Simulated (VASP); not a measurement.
Computed with PBE GGA, VASP's PBE PAW potentials (set 64) (plane waves; VASP 6.6.1).

VASP input:

**KPOINTS**
```
Automatic mesh
0
Gamma
7 7 7
0 0 0
```

INCAR:
```
! general
SYSTEM =HgS
PREC   =Accurate
ENCUT  =400   ! plane-wave cut-off (eV)
LREAL  =.FALSE.
LASPH  =.TRUE.

! electronic loop
EDIFF  =1E-6
NELM   =100   ! most electronic steps
ALGO   =Normal
LMAXMIX=6   ! l cut-off of mixed one-centre charges

! smearing
ISMEAR =0
SIGMA  =0.05   ! width (eV)

! functional
GGA    =PE   ! PBE

! ions
ISIF   =2

! output
LWAVE  =.FALSE.
LCHARG =.FALSE.
```

### POSCAR
```
HgS
1.0
  0.0000000000   2.8511480000   2.9933730000
  2.8499650000   0.0000000000   2.9933730000
  2.8499650000   2.8511480000   0.0000000000
Hg S
1 1
Direct
  0.0000000000   0.0000000000   0.0000000000
  0.2408790000   0.2591210000   0.2591210000
```

POTCAR, in this order: Hg S (PBE.64 set). Program: vasp_std.

Unless said otherwise, spin-orbit coupling is left out, though it shifts the bands of the heavy elements here.

What does the run give for the energy per atom (σ→0), pressure, band gap (on the k-mesh)?

```yaml
energy per atom (σ→0): -2.220 eV/atom
band gap (on the k-mesh): 0.03 eV
pressure: 6.80 GPa
```

### OSZICAR
```
...
DAV:   8    -0.444098089120E+01    0.22287E-02   -0.25604E-02  2920   0.241E+00    0.335E-01
DAV:   9    -0.444062158612E+01    0.35931E-03   -0.36969E-03  3130   0.107E+00    0.121E-01
DAV:  10    -0.444061727237E+01    0.43138E-05   -0.29455E-04  2860   0.256E-01    0.622E-02
DAV:  11    -0.444062428598E+01   -0.70136E-05   -0.31211E-05  2935   0.485E-02    0.588E-02
DAV:  12    -0.444063971163E+01   -0.15426E-04   -0.31453E-05  2700   0.470E-02    0.365E-02
DAV:  13    -0.444064045933E+01   -0.74770E-06   -0.27643E-05  2687   0.662E-02    0.321E-02
DAV:  14    -0.444064036414E+01    0.95188E-07   -0.28159E-06  2841   0.139E-02
   1 F= -.44406404E+01 E0= -.44405631E+01  d E =-.154531E-03
```

The compound is HgS in the zinc blende structure, metacinnabar; cinnabar is the stable form. The cell was not relaxed at this level: it is distorted from cubic, with one axis about 5% longer than the other two, and atoms are displaced from their ideal sites. The gap and pressure are those of this distorted cell, not of ideal metacinnabar.
